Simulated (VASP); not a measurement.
VASP input:

**POSCAR**
```
MgS
1
    0.0000000000     2.6520000000     2.6520000000
    2.6520000000     0.0000000000     2.6520000000
    2.6520000000     2.6520000000     0.0000000000
Mg S
1 1
Direct
  0.0000000000   0.0000000000   0.0000000000
  0.5000000000   0.5000000000   0.5000000000
```

KPOINTS:
```
Automatic mesh
0
Gamma
7 7 7
0 0 0
```

**INCAR**
```
SYSTEM = MgS
PREC = Accurate
ENCUT = 400
EDIFF = 1E-6
NELM = 100
ALGO = Normal
LREAL = .FALSE.
LASPH = .TRUE.
ISMEAR = -1
SIGMA = 1.5
GGA = PE
LWAVE = .FALSE.
LCHARG = .FALSE.
ISIF = 2
```

POTCAR, in this order: Mg S (PBE.64 set). Program: vasp_std.

The resulting files:

standard output:
```
 POSCAR found type information on POSCAR MgS
 POSCAR found :  2 types and       2 ions
 Reading from existing POTCAR
 Reading from existing POTCAR
 LDA part: xc-table for (Slater+PW92), standard interpolation
 POSCAR, INCAR and KPOINTS ok, starting setup
 WAVECAR not read
 entering main loop
       N       E                     dE             d eps       ncg     rms          rms(c)
DAV:   1     0.176854459870E+02    0.17685E+02   -0.31085E+03   328   0.633E+02
DAV:   2    -0.929435873024E+01   -0.26980E+02   -0.25813E+02   448   0.981E+01
DAV:   3    -0.101588060788E+02   -0.86445E+00   -0.86047E+00   368   0.239E+01
DAV:   4    -0.101648278911E+02   -0.60218E-02   -0.59909E-02   536   0.202E+00
DAV:   5    -0.101648619066E+02   -0.34015E-04   -0.33921E-04   384   0.545E-02    0.570E+00
DAV:   6    -0.996804909940E+01    0.19681E+00   -0.50047E-01   336   0.349E+00    0.405E+00
DAV:   7    -0.994809418674E+01    0.19955E-01   -0.11688E-01   416   0.183E+00    0.185E+00
DAV:   8    -0.994699583882E+01    0.10983E-02   -0.68146E-03   384   0.583E-01    0.279E-01
DAV:   9    -0.994698828493E+01    0.75539E-05   -0.10984E-04   440   0.818E-02    0.116E-01
DAV:  10    -0.994701651763E+01   -0.28233E-04   -0.87520E-05   400   0.695E-02    0.388E-02
DAV:  11    -0.994701417798E+01    0.23396E-05   -0.61607E-06   416   0.129E-02    0.525E-03
DAV:  12    -0.994701406657E+01    0.11141E-06   -0.66964E-07   184   0.573E-03

 -----------------------------------------------------------------------------
|                                                                             |
|           W    W    AA    RRRRR   N    N  II  N    N   GGGG   !!!           |
|           W    W   A  A   R    R  NN   N  II  NN   N  G    G  !!!           |
|           W    W  A    A  R    R  N N  N  II  N N  N  G       !!!           |
|           W WW W  AAAAAA  RRRRR   N  N N  II  N  N N  G  GGG   !            |
|           WW  WW  A    A  R   R   N   NN  II  N   NN  G    G                |
|           W    W  A    A  R    R  N    N  II  N    N   GGGG   !!!           |
|                                                                             |
|     Your highest band is occupied at some k-points! Unless you are          |
|     performing a calculation for an insulator or semiconductor, without     |
|     unoccupied bands, you have included TOO FEW BANDS!! Please increase     |
|     the parameter NBANDS in file INCAR to ensure that the highest band      |
|     is unoccupied at all k-points. It is always recommended to include      |
|     a few unoccupied bands to accelerate the convergence of                 |
|     molecular-dynamics runs (even for insulators or semiconductors),        |
|     since the presence of unoccupied bands improves wavefunction            |
|     prediction and helps to suppress 'band-crossings'.                      |
|                                                                             |
 -----------------------------------------------------------------------------

   1 F= -.99470141E+01 E0= -.77099940E+01  d E =-.447404E+01
```

### OUTCAR
```
------------------------ aborting loop because EDIFF is reached ----------------------------------------
  FORCE on cell =-STRESS in cart. coord.  units (eV):
  Direction    XX          YY          ZZ          XY          YZ          ZX
  --------------------------------------------------------------------------------------
  Total        1.2014627      1.2014627      1.2014627      0.0000000     -0.0000000      0.0000000
  in kB       51.6024489     51.6024489     51.6024489      0.0000000     -0.0000000      0.0000000
  external PRESSURE =      51.6024489 kB  Pullay stress =       0.0000000 kB
  volume of cell :       37.30
      direct lattice vectors                 reciprocal lattice vectors
     0.000000000  2.652000000  2.652000000    -0.188536953  0.188536953  0.188536953
     2.652000000  0.000000000  2.652000000     0.188536953 -0.188536953  0.188536953
     2.652000000  2.652000000  0.000000000     0.188536953  0.188536953 -0.188536953
 POSITION                                       TOTAL-FORCE (eV/Angst)
 -----------------------------------------------------------------------------------
      0.00000      0.00000      0.00000        -0.000000     -0.000000      0.000000
      2.65200      2.65200      2.65200         0.000000      0.000000      0.000000
 -----------------------------------------------------------------------------------
    total drift:                               -0.000000     -0.000000      0.000000
  FREE ENERGIE OF THE ION-ELECTRON SYSTEM (eV)
  ---------------------------------------------------
  free  energy   TOTEN  =        -9.9470140666 eV

  energy  without entropy=       -5.4729739847  energy(sigma->0) =       -7.70999403
```
(Selected blocks of OUTCAR.)

Read the log: what went wrong, and how is it fixed?

The cause: SIGMA is far too large. The run ends without an error. Against the sound run, the energy per atom (σ→0) goes up by 0.388 eV/atom; the pressure rises by 8.28 GPa; the band gap rises by 0.30 eV. To mend it, set ISMEAR = 0, set SIGMA = 0.05.

The mended run (PBE GGA, plane waves, VASP's PBE PAW potentials (set 64)) converges, and its OSZICAR ends with
```
   1 F= -.84853961E+01 E0= -.84853961E+01  d E =-.424326E-15
```

The compound is MgS in the rock salt structure. The cell was not relaxed at this level. VASP's warning about the highest band comes from the large smearing, which partly fills the conduction bands: with SIGMA = 0.05 the same 8 bands are enough and the warning is gone.
